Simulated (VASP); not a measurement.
VASP runs on Sb$_{2}$Te$_{3}$ (space group R-3m) share one base input (PBE GGA, plane waves, VASP's PBE PAW potentials (set 64)) and change the settings named in each case.

**INCAR**
```
! general
SYSTEM   =  Sb2Te3
PREC     =  Accurate
ENCUT    =  300
LREAL    =  .FALSE.
LASPH    =  .TRUE.

! electronic loop
EDIFF    =  1E-6
NELM     =  100
ALGO     =  Normal
LMAXMIX  =  4

! smearing
ISMEAR   =  0
SIGMA    =  0.05

! functional
GGA      =  PE

! ions
ISIF     =  2

! output
LWAVE    =  .FALSE.
LCHARG   =  .FALSE.
```

File KPOINTS:
```
Automatic mesh
0
Gamma
4 4 4
0 0 0
```

**POSCAR**
```
Sb2Te3
1.0
  2.1151610000   1.2211890000  10.4113420000
 -2.1151610000   1.2211890000  10.4113420000
  0.0000000000  -2.4423780000  10.4113420000
Sb Te
2 3
direct
  0.6042000000   0.6042000000   0.6042000000
  0.3958000000   0.3958000000   0.3958000000
  0.7825430000   0.7825430000   0.7825430000
  0.2174570000   0.2174570000   0.2174570000
  0.0000000000   0.0000000000   0.0000000000
```

POTCAR, in this order: Sb Te (PBE.64 set). Program: vasp_std.

```csv
change,E(σ→0) (eV/atom),pressure (GPa),largest force (eV/Å),−TS (eV)
base run,-3.6566,3.38,0.433,0.0000
GGA = PS,-4.0596,0.93,0.300,0.0000
"GGA_COMPAT = .FALSE., LNONCOLLINEAR = .TRUE., LSORBIT = .TRUE., MAGMOM = 0.0 0.0 0.0 0.0 0.0 0.0 0.0 0.0 0.0 0.0 0.0 0.0 0.0 0.0 0.0, program vasp_ncl",-3.7398,3.49,0.464,-0.0009
KPOINTS 7×7×7 Γ-centred mesh,-3.6473,3.57,0.557,0.0000
```
The 4×4×4 mesh of the base run is not converged: going to 7×7×7 moves the pressure and the largest force by more than spin-orbit coupling does, so the spin-orbit shifts of these two are not reliable here. Energies of different potentials or functionals have different zeros. Unless said otherwise, spin-orbit coupling is left out, though it shifts the bands of the heavy elements here.

Left out are runs that ran out of time, are held back, or changed the cell or the kind of run, fixed moments of cells without a moment, rows past the twelfth, gaps on odd meshes, pressures of charged cells and columns that move by less than the noise.

The structure comes from a computed database's Sb2Te3 entry; how it stands against other phases isn't given here. The cell was not relaxed at this level, forces remain on its atoms, its lattice was scaled by up to 2.5 %.
